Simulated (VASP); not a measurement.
Input:

```
Nb
1.0
   -1.63324     1.63324     1.63324
    1.63324    -1.63324     1.63324
    1.63324     1.63324    -1.63324
Nb
1
Direct
  0.00000   0.00000   0.00000
```

Calculation: PBEsol GGA, VASP's PBE PAW potentials (set 64) (plane waves; VASP). Run with 480 eV cut-off, 14×14×14 Γ-centred mesh, first-order Methfessel-Paxton smearing of 0.10 eV, potentials Nb_sv.

Each relaxation starts from this cell, which is not at zero pressure: at this level it is already under 0.43 GPa, so the volume changes below are smaller than those from the zero-pressure cell. Other phases were not tried.

Q: The cell is relaxed at 1 GPa. What happens?

A: The volume per atom goes from 17.43 to 17.37 Å³ (-0.3 %), and the cell becomes a = b = c = 3.2632 Å, α = β = γ = 90.00°, space group Im-3m.

Q: The cell is relaxed at 2 GPa. What happens?

A: The volume per atom goes from 17.43 to 17.28 Å³ (-0.8 %), and the cell becomes a = b = c = 3.2574 Å, α = β = γ = 90.00°, space group Im-3m.

Failed runs are left out, and for metals the shear rows, which the mesh's noise covers.

The compound is Nb in the bcc structure.
